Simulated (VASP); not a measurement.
Relaxed, unreconstructed slabs of CdF2 (fluorite). All values below come from PBE GGA, VASP's PBE PAW potentials (set 64) (plane waves; VASP).

Slab and bulk use different k-meshes, so the surface energy is good to a few per cent at best.

Q: Order the faces (111) [15 atoms], (110) [24 atoms] by surface energy, lowest first.

A: (111) [15 atoms] (0.32 J/m²), (110) [24 atoms] (0.50 J/m²)

Runs of the series that failed, ran out of time, didn't relax or are held back are left out, and each face is given by its thickest slab.

The cell is a thin slab with vacuum, built from CdF2 (fluorite).
